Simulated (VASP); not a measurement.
# A VASP study of Ba2Be (BEEF-vdW): structure first, properties next, part 2 of 4

What structure does Ba2Be take at this level, and what are its properties? The cell is generated by rule, not measured, and may not be a known phase.

VASP 6.6.1; BEEF-vdW; plane waves and PAW (Ba_sv, Be); invented cell.

Still holding for the runs below: The k-mesh is coarse for a metal.

So far. Step 3 (Rough relaxation of the start cell): It ends with forces that vanish by symmetry and a pressure of 0.00 GPa.

**4. Full relaxation (BEEF-vdW)**

Properties are meant for the cell that this level of theory prefers, so cell and atoms are relaxed first (ISIF = 3) until forces and stress are small; EDIFFG sets the threshold.

Input file INCAR:

```
SYSTEM = Ba2Be
PREC = Accurate
ENCUT = 400
EDIFF = 1E-06
NELM = 100
ISMEAR = 1
SIGMA = 0.2
LREAL = .FALSE.
ALGO = Normal
GGA = BF
LUSE_VDW = .TRUE.
ZAB_VDW = -1.8867
LASPH = .TRUE.
NBANDS = 17
LORBIT = 11
LWAVE = .FALSE.
LCHARG = .FALSE.
IBRION = 2
NSW = 60
ISIF = 3
EDIFFG = -0.01
```

Input file POSCAR:

```
Ba2Be
1.0
    3.8646495050     -3.8690106778      0.0000000000
    3.8646495050      3.8690106778      0.0000000000
    0.0000000000      0.0000000000      5.8603805923
Ba Be
2 1
Direct
    0.5000000000      0.5000000000      0.0000000000
    0.0000000000      0.0000000000      0.0000000000
    0.0000000000      0.0000000000      0.5000000000
```

Input file KPOINTS:

```
Automatic mesh
0
Gamma
5 5 5
0 0 0
```

Potentials, in the order of the species: Ba_sv and Be (PBE family, release 64).

Started as:

```bash
> mpirun -np 1 vasp_std
```

The program printed:

```text
[... set-up lines as in an earlier step ...]
 entering main loop
       N       E                     dE             d eps       ncg     rms          rms(c)
DAV:   1     0.150936619136E+03    0.15094E+03   -0.73606E+03   918   0.833E+02
DAV:   2     0.127596598148E+02   -0.13818E+03   -0.13528E+03  1353   0.177E+02
DAV:   3     0.118489903368E+01   -0.11575E+02   -0.11458E+02  1182   0.573E+01
DAV:   4     0.705684251900E+00   -0.47921E+00   -0.47813E+00  1522   0.919E+00
DAV:   5     0.701512010368E+00   -0.41722E-02   -0.41702E-02  1223   0.937E-01    0.369E+00
DAV:   6     0.981435909162E+00    0.27992E+00   -0.16247E+00  1279   0.383E+00    0.194E+00
DAV:   7     0.100652450521E+01    0.25089E-01   -0.17932E-01  1167   0.159E+00    0.112E+00
DAV:   8     0.100809887633E+01    0.15744E-02   -0.10845E-01  1341   0.167E+00    0.239E-01
DAV:   9     0.100524999552E+01   -0.28489E-02   -0.10322E-02  1106   0.817E-01    0.807E-02
DAV:  10     0.100463475317E+01   -0.61524E-03   -0.12852E-03  1315   0.222E-01    0.512E-02
DAV:  11     0.100430809157E+01   -0.32666E-03   -0.14134E-03  1076   0.258E-01    0.984E-03
DAV:  12     0.100430967731E+01    0.15857E-05   -0.77944E-05  1417   0.515E-02    0.742E-03
DAV:  13     0.100430199724E+01   -0.76801E-05   -0.15321E-05  1080   0.241E-02    0.442E-03
DAV:  14     0.100429624056E+01   -0.57567E-05   -0.18555E-05   994   0.218E-02    0.113E-03
DAV:  15     0.100429599959E+01   -0.24097E-06   -0.11209E-06  1083   0.407E-03
   1 F= 0.10042960E+01 E0= 0.10049516E+01  d E =0.100430E+01
 curvature:   0.00 expect dE= 0.000E+00 dE for cont linesearch  0.000E+00
 trial: gam= 0.00000 g(F)=  0.763E-61 g(S)=  0.994E-02 ort = 0.000E+00 (trialstep = 0.100E+01)
 search vector abs. value=  0.994E-02
 bond charge predicted
       N       E                     dE             d eps       ncg     rms          rms(c)
DAV:   1     0.929281501435E+00   -0.75015E-01   -0.15727E+00  1045   0.734E+00    0.102E+00
DAV:   2     0.985477579932E+00    0.56196E-01   -0.33764E-01  1250   0.197E+00    0.456E-01
DAV:   3     0.994320617215E+00    0.88430E-02   -0.23791E-02  1115   0.650E-01    0.220E-01
DAV:   4     0.996539149259E+00    0.22185E-02   -0.13915E-02  1362   0.608E-01    0.633E-02
DAV:   5     0.996410369396E+00   -0.12878E-03   -0.55031E-04  1193   0.965E-02    0.468E-02
DAV:   6     0.996284240500E+00   -0.12613E-03   -0.64790E-04  1231   0.142E-01    0.172E-02
DAV:   7     0.996285941036E+00    0.17005E-05   -0.62344E-05  1368   0.290E-02    0.107E-02
DAV:   8     0.996281707366E+00   -0.42337E-05   -0.54142E-05  1272   0.550E-02    0.432E-03
DAV:   9     0.996281292213E+00   -0.41515E-06   -0.20332E-06  1102   0.109E-02
   2 F= 0.99628129E+00 E0= 0.99763848E+00  d E =-.801471E-02
[...]
3 F= 0.99133495E+00 E0= 0.99387736E+00  d E =-.129611E-01
[...]
4 F= 0.99121867E+00 E0= 0.99362117E+00  d E =-.130773E-01
[...]
5 F= 0.99034560E+00 E0= 0.99269854E+00  d E =-.873076E-03
 trial-energy change:   -0.000873  1 .order   -0.000865   -0.001136   -0.000595
 step:   2.5916(harm=  2.8055)  dis= 0.00000  next Energy=     0.990060 (dE=-0.116E-02)
 bond charge predicted
       N       E                     dE             d eps       ncg     rms          rms(c)
DAV:   1     0.983282597041E+00   -0.70622E-02   -0.21296E-01   929   0.284E+00    0.351E-01
DAV:   2     0.988348471083E+00    0.50659E-02   -0.19269E-02  1092   0.666E-01    0.173E-01
DAV:   3     0.989796439614E+00    0.14480E-02   -0.34256E-03  1137   0.297E-01    0.696E-02
DAV:   4     0.990007484190E+00    0.21104E-03   -0.16637E-03  1392   0.206E-01    0.290E-02
DAV:   5     0.989995961085E+00   -0.11523E-04   -0.59860E-05  1173   0.358E-02    0.174E-02
DAV:   6     0.989986011006E+00   -0.99501E-05   -0.36374E-05  1318   0.365E-02    0.716E-03
DAV:   7     0.989986795269E+00    0.78426E-06   -0.72265E-06  1188   0.164E-02
   6 F= 0.98998680E+00 E0= 0.99230683E+00  d E =-.123188E-02
 curvature:  -1.49 expect dE=-0.244E-04 dE for cont linesearch -0.138E-04
 trial: gam=-0.10690 g(F)=  0.269E-61 g(S)=  0.163E-04 ort = 0.925E-04 (trialstep = 0.159E+01)
 search vector abs. value=  0.711E-05
 reached required accuracy - stopping structural energy minimisation
```

Elapsed: 9.5 min, on 1 MPI rank of AMD EPYC 7R43, shared host; peak memory 0.49 GiB.

OUTCAR, selected parts (step 4):

```text
  LATTYP: Found a base centered orthorhombic cell.
 ALAT       =     7.7292990100
 B/A-ratio  =     1.0011284782
 C/A-ratio  =     0.7582033746

The static configuration has the point symmetry D_2h.

 Found     27 irreducible k-points:

   k-points           NKPTS =     27   k-points in BZ     NKDIM =     27   number of bands    NBANDS=     17

   dimension x,y,z NGX =    36 NGY =   36 NGZ =   40
   dimension x,y,z NGXF=    72 NGYF=   72 NGZF=   80

   ENCUT  =  400.0 eV  29.40 Ry    5.42 a.u.   8.92  8.92  9.56*2*pi/ulx,y,z

   NELECT =      22.0000    total number of electrons

 E-fermi :   0.4647

 k-point     1 :       0.0000    0.0000    0.0000
  band No.  band energies     occupation
    ...
      7     -13.5636      2.00000
      8     -13.5635      2.00000
      9      -2.8320      2.00000
     10      -0.6834      2.00000
     11      -0.3884      2.00000
     12       0.6352     -0.00459
     13       1.6506     -0.00000
     14       1.7739     -0.00000
     15       1.7744     -0.00000
     16       2.0153     -0.00000
    ...

 k-point     2 :       0.2000   -0.0000    0.0000
  band No.  band energies     occupation
    ...
      7     -13.6037      2.00000
      8     -13.5749      2.00000
      9      -2.7041      2.00000
     10      -0.4757      2.00000
     11      -0.1299      2.00022
     12       0.8992     -0.00881
     13       1.1872     -0.00000
     14       1.6353     -0.00000
     15       1.9223     -0.00000
     16       2.0025     -0.00000
    ...

Total vdW correction in eV:      3.3504269

  Total        0.0161983      0.0177316     -0.0209271     -0.0000000      0.0000000      0.0000000
  in kB        0.1395266      0.1527342     -0.1802592     -0.0000000      0.0000000      0.0000000
  external PRESSURE =       0.0373339 kB  Pullay stress =       0.0000000 kB

  energy-cutoff  :      400.00
  volume of cell :      186.00
      direct lattice vectors                 reciprocal lattice vectors
     3.920537513 -3.920254151  0.000000000     0.127533533 -0.127542751  0.000000000
     3.920537513  3.920254151  0.000000000     0.127533533  0.127542751  0.000000000
     0.000000000  0.000000000  6.051077738     0.000000000  0.000000000  0.165259817

 POSITION                                       TOTAL-FORCE (eV/Angst)
 -----------------------------------------------------------------------------------
      3.92054      0.00000      0.00000         0.000000      0.000000      0.000000
      0.00000      0.00000      0.00000        -0.000000     -0.000000      0.000000
      0.00000      0.00000      3.02554        -0.000000     -0.000000      0.000000
 -----------------------------------------------------------------------------------
    total drift:                                0.000000      0.000000     -0.000000

  FREE ENERGIE OF THE ION-ELECTRON SYSTEM (eV)
  ---------------------------------------------------
  free  energy   TOTEN  =         0.9899867953 eV

  energy  without entropy=        0.9969469103  energy(sigma->0) =        0.99230683

Total vdW correction in eV:      3.3504248

 total charge
# of ion       s       p       d       tot
------------------------------------------
    1        2.063   5.561   0.280   7.905
    2        2.064   5.549   0.404   8.017
    3        0.567   0.194   0.000   0.761
--------------------------------------------------
tot          4.694  11.305   0.684  16.683

[... 2 parts as in an earlier step ...]

[... 7 further parts left out ...]
```

CONTCAR:

```
Ba2Be
   1.00000000000000
     3.9205375126001627   -3.9202541506141135    0.0000000000000000
     3.9205375126001627    3.9202541506141135    0.0000000000000000
     0.0000000000000000    0.0000000000000000    6.0510777383702798
  Ba              Be
     2     1
Direct
     0.5000000000000000    0.5000000000000000    0.0000000000000000
     0.0000000000000000    0.0000000000000000    0.0000000000000000
     0.0000000000000000    0.0000000000000000    0.5000000000000000
```

The steps of the relaxation:

| step | energy less that of the first step (eV) | largest force (eV/Å) | pressure (GPa) | volume (Å³) |
| --- | --- | --- | --- | --- |
| 1 | 0.0000 | 0.0000 | 0.33 | 175.25 |
| 2 | -0.0080 | 0.0000 | 0.23 | 178.27 |
| 3 | -0.0130 | 0.0000 | 0.05 | 184.19 |
| 4 | -0.0131 | 0.0000 | 0.07 | 183.40 |
| 5 | -0.0140 | 0.0000 | 0.03 | 184.74 |
| 6 | -0.0143 | 0.0000 | 0.00 | 186.00 |

| cell as run | before | after | change |
| --- | --- | --- | --- |
| a (Å) | 5.469 | 5.544 | +1.4 % |
| b (Å) | 5.469 | 5.544 | +1.4 % |
| c (Å) | 5.860 | 6.051 | +3.3 % |
| γ (°) | 90.06 | 90.00 | -0.1 % |
| volume (Å³/atom) | 58.42 | 62.00 | +6.1 % |

Final coordinates:

```cif
data_structure
_symmetry_space_group_name_H-M 'P 1'
_symmetry_Int_Tables_number 1
_cell_length_a 5.5443
_cell_length_b 5.5443
_cell_length_c 6.0511
_cell_angle_alpha 90.000
_cell_angle_beta 90.000
_cell_angle_gamma 89.996
_cell_volume 186.00
loop_
_atom_site_label
_atom_site_type_symbol
_atom_site_fract_x
_atom_site_fract_y
_atom_site_fract_z
_atom_site_occupancy
Ba1 Ba 0.50000 0.50000 0.00000 1
Ba2 Ba 0.00000 0.00000 0.00000 1
Be3 Be 0.00000 0.00000 0.50000 1
```

This step gave:

```
irreducible k-points            : 27
free energy (TOTEN)             : 0.9900 eV
energy at zero smearing         : 0.9923 eV
Fermi energy                    : 0.4647 eV
pressure                        : 0.003733 GPa
SCF cycles over all ionic steps : 55
```

It ends with forces that vanish by symmetry and a pressure of 0.00 GPa.

**5. Second relaxation**

The basis stayed that of the start cell while the cell moved. A rerun from the cell reached resets it; the error of the finite cutoff stays.

INCAR is that of step 4.

Input file POSCAR:

```
Ba2Be
1.0
    5.5442769600      0.0000000000      0.0000000000
    0.0000000000      5.5442769600      0.0000000000
    0.0000000000      0.0000000000      6.0510777400
Ba Be
2 1
Direct
    0.5000000000      0.5000000000      0.0000000000
    0.0000000000      0.0000000000      0.0000000000
    0.0000000000      0.0000000000      0.5000000000
```

KPOINTS is that of step 4.

The relaxed cell was symmetrised before this step.

Started as:

```bash
> mpirun -np 1 vasp_std
```

The program printed:

```text
[... set-up lines as in an earlier step ...]
 entering main loop
       N       E                     dE             d eps       ncg     rms          rms(c)
DAV:   1     0.150500107251E+03    0.15050E+03   -0.73647E+03   612   0.827E+02
DAV:   2     0.125661997929E+02   -0.13793E+03   -0.13515E+03   913   0.183E+02
DAV:   3     0.118796498994E+01   -0.11378E+02   -0.11281E+02   844   0.566E+01
DAV:   4     0.757472166250E+00   -0.43049E+00   -0.43004E+00   998   0.900E+00
DAV:   5     0.752800780745E+00   -0.46714E-02   -0.46705E-02   870   0.955E-01    0.333E+00
DAV:   6     0.969133337285E+00    0.21633E+00   -0.91200E-01   861   0.333E+00    0.181E+00
DAV:   7     0.992724642110E+00    0.23591E-01   -0.15705E-01   837   0.165E+00    0.951E-01
DAV:   8     0.992847137121E+00    0.12250E-03   -0.91545E-02   900   0.155E+00    0.227E-01
DAV:   9     0.989911462080E+00   -0.29357E-02   -0.10456E-02   752   0.795E-01    0.756E-02
DAV:  10     0.989255069017E+00   -0.65639E-03   -0.13770E-03   879   0.237E-01    0.467E-02
DAV:  11     0.988936046695E+00   -0.31902E-03   -0.12919E-03   708   0.237E-01    0.822E-03
DAV:  12     0.988931846500E+00   -0.42002E-05   -0.74398E-05   989   0.477E-02    0.706E-03
DAV:  13     0.988922399230E+00   -0.94473E-05   -0.18174E-05   684   0.252E-02    0.421E-03
DAV:  14     0.988915133275E+00   -0.72660E-05   -0.23738E-05   663   0.217E-02    0.126E-03
DAV:  15     0.988914842251E+00   -0.29102E-06   -0.14933E-06   721   0.447E-03
   1 F= 0.98891484E+00 E0= 0.99123430E+00  d E =0.988915E+00
 curvature:   0.00 expect dE= 0.000E+00 dE for cont linesearch  0.000E+00
 trial: gam= 0.00000 g(F)=  0.000E+00 g(S)=  0.172E-04 ort = 0.000E+00 (trialstep = 0.100E+01)
 search vector abs. value=  0.172E-04
 reached required accuracy - stopping structural energy minimisation
```

Run time: 2.1 min. Hardware: 1 MPI rank; peak memory 0.48 GiB.

Parts of OUTCAR (step 5):

```text
   k-points           NKPTS =     18   k-points in BZ     NKDIM =     18   number of bands    NBANDS=     17

   ENCUT  =  400.0 eV  29.40 Ry    5.42 a.u.   9.04  9.04  9.87*2*pi/ulx,y,z

   NELECT =      22.0000    total number of electrons

 E-fermi :   0.4647

 k-point     1 :       0.0000    0.0000    0.0000
  band No.  band energies     occupation
    ...
      7     -13.5646      2.00000
      8     -13.5646      2.00000
      9      -2.8317      2.00000
     10      -0.6832      2.00000
     11      -0.3886      2.00000
     12       0.6350     -0.00415
     13       1.6502     -0.00000
     14       1.7740     -0.00000
     15       1.7740     -0.00000
     16       2.0154     -0.00000
    ...

Total vdW correction in eV:      3.3503197

  Total        0.0204345      0.0204345     -0.0152622      0.0000000      0.0000000      0.0000000
  in kB        0.1760160      0.1760160     -0.1314634      0.0000000      0.0000000      0.0000000
  external PRESSURE =       0.0735228 kB  Pullay stress =       0.0000000 kB

 POSITION                                       TOTAL-FORCE (eV/Angst)
 -----------------------------------------------------------------------------------
      2.77214      2.77214      0.00000         0.000000      0.000000      0.000000
      0.00000      0.00000      0.00000         0.000000      0.000000      0.000000
      0.00000      0.00000      3.02554         0.000000      0.000000      0.000000
 -----------------------------------------------------------------------------------
    total drift:                                0.000000      0.000000     -0.000000

  FREE ENERGIE OF THE ION-ELECTRON SYSTEM (eV)
  ---------------------------------------------------
  free  energy   TOTEN  =         0.9889148423 eV

  energy  without entropy=        0.9958732170  energy(sigma->0) =        0.99123430

Total vdW correction in eV:      3.3503192

[... 2 parts as in an earlier step ...]

[... 14 further parts left out ...]
```

CONTCAR:

```
Ba2Be
   1.00000000000000
     5.5442769600000004    0.0000000000000000    0.0000000000000000
     0.0000000000000000    5.5442769600000004    0.0000000000000000
     0.0000000000000000    0.0000000000000000    6.0510777400000002
  Ba              Be
     2     1
Direct
     0.5000000000000000    0.5000000000000000    0.0000000000000000
     0.0000000000000000    0.0000000000000000    0.0000000000000000
     0.0000000000000000    0.0000000000000000    0.5000000000000000
```

The run keeps the 16 symmetry operations of its start, so it cannot find a distortion of lower symmetry.

Little changed from the start: no atom moved by 0.005 Å and no cell edge by 0.1 %.

This step gave:

- irreducible k-points: 18
- symmetry operations: 16
- free energy (TOTEN): 0.9889 eV
- energy at zero smearing: 0.9912 eV
- pressure: 0.007352 GPa
- SCF cycles over all ionic steps: 15

It ends with forces that vanish by symmetry and a pressure of 0.01 GPa. The volume moved by under 0.01 %: the run met its threshold at the first step.

(Continued in part 3 of 4.)

[Lines on the potential files, build, host, timing and source positions are cut from VASP's logs without a mark.]

[Logs are printed without paths, hosts, clocks, repeated set-up lines and the standing remarks that a program may print on its own settings, such as how far it seeks lower states.]

[Hosts, paths, dates, database ids (printed as entryN), source tags and the programs' standing remarks are cut or masked in the printed files.]

[A measured line is paired with the nearest computed mode of its activity, which favours agreement.]

[In band tables of VASP the shares of atoms and orbitals are scaled to a sum of 1 inside the atoms' spheres.]
